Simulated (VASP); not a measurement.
ZnGeP2 (chalcopyrite) is relaxed at rising pressure, each step from the one before. Symmetry mostly holds the structure type, and other phases were not tried. The k-mesh is the same at every pressure.

Given:

ZnGeP2 has the tetragonal space group I-42d (No. 122), the chalcopyrite structure, Pearson symbol tI16. Lattice parameters: a = b = 5.383 Å, c = 10.619 Å, α = β = γ = 90.00°. Zn on 4a sees 4 P at 2.323 Å (tetrahedral). Ge on 4b is surrounded by 4 P at 2.318 Å (tetrahedral). P on 8d sees 2 Ge at 2.318 Å and 2 Zn at 2.323 Å (tetrahedral). (Neighbours: up to the widest gap in distance over summed covalent radii, below 1.35, at either atom; cation-cation and far metal-metal contacts left out.)
(The calculation used a cell of 8 atoms; values per cell refer to that cell.)

All values below come from LDA (Ceperley-Alder, Perdew-Zunger), VASP's LDA PAW potentials (set 64) (plane waves; VASP). Settings: 500 eV cut-off, 6×6×6 Γ-centred mesh, Gaussian smearing of 0.050 eV, potentials Zn Ge_d P.

```csv
P (GPa),V (Å³/atom),H − H(0) (eV/atom),space group,gap on the mesh (eV),k-mesh
0,19.23,0.000,I-42d,1.07,6×6×6
5,[?],[?],I-42d,1.01,6×6×6
10,17.54,1.143,I-42d,0.94,6×6×6
20,16.40,2.200,I-42d,0.79,6×6×6
30,15.56,3.197,I-42d,0.64,6×6×6
45,[?],[?],I-42d,0.44,6×6×6
```

Fill in the missing entries.

- 45, V (Å³/atom): 14.59
- 45, H − H(0) (eV/atom): 4.607
- 5, V (Å³/atom): 18.26
- 5, H − H(0) (eV/atom): 0.584

Pressures at which the relaxation failed are left out.

The compound is ZnGeP2 in the chalcopyrite structure.
